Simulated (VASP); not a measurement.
Consider the following.

```
CdI2
1.0
    2.12000    -3.67195     0.00000
    2.12000     3.67195     0.00000
    0.00000     0.00000     6.86000
Cd I
1 2
Direct
  0.00000   0.00000   0.00000
  0.33333   0.66667   0.24900
  0.66667   0.33333   0.75100
```

All values below come from PBE GGA, VASP's PBE PAW potentials (set 64) (plane waves; VASP 6.6.1). Run with 400 eV cut-off, 6×6×3 Γ-centred mesh, Gaussian smearing of 0.050 eV, potentials Cd I.

**Question.** Give the stress tensor in GPa (positive for a compressed cell).

**Answer.** 
```
1.88  0.00  0.00
0.00  1.88  0.00
0.00  0.00  1.88
```
The pressure is its mean diagonal, 1.88 GPa.

The compound is CdI2 in the 1T layered structure. The cell was not relaxed at this level.
